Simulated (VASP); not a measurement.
Input:

```
CaF2
1.0
    0.00000     2.78460     2.78460
    2.78460     0.00000     2.78460
    2.78460     2.78460     0.00000
Ca F
1 2
Direct
  0.98743   0.01257   0.03053
  0.25000   0.25000   0.25000
  0.75000   0.75000   0.75000
```

All values below come from PBE GGA, VASP's PBE PAW potentials (set 64) (plane waves; VASP). Numerical set-up: 520 eV cut-off, 5×5×5 Γ-centred mesh, Gaussian smearing of 0.050 eV, potentials Ca_sv F.

### Question
The ions are relaxed. Which structure does the run end with?

### Answer

```
CaF2
1.0
    0.00000     2.78460     2.78460
    2.78460     0.00000     2.78460
    2.78460     2.78460     0.00000
Ca F
1 2
Direct
  0.99577   0.00423   0.01010
  0.24581   0.25415   0.26023
  0.74585   0.75419   0.76019
```
Space group Fm-3m (225), at a tolerance of 0.03 Å.

### Question
How much energy does the relaxation gain?

### Answer
The energy (σ→0) changes by -9.4 meV/atom, in 6 ionic steps.

| step | E(σ→0) (eV) | max force (eV/Å) | pressure (GPa) | volume (Å³) |
|---|---|---|---|---|
| 1 | -17.3066 | 0.444 | -1.53 | 43.18 |
| 2 | -17.3191 | 0.327 | -1.81 | 43.18 |
| 3 | -17.3344 | 0.055 | -2.12 | 43.18 |
| 4 | -17.3344 | 0.054 | -2.12 | 43.18 |
| 5 | -17.3348 | 0.030 | -2.13 | 43.18 |
| 6 | -17.3349 | 0.001 | -2.13 | 43.18 |

The compound is CaF2 in the fluorite structure. In the starting cell atoms are displaced from their ideal sites. This run relaxes the ions in a fixed cell. Symmetry was kept, so distortions that lower it aren't found.
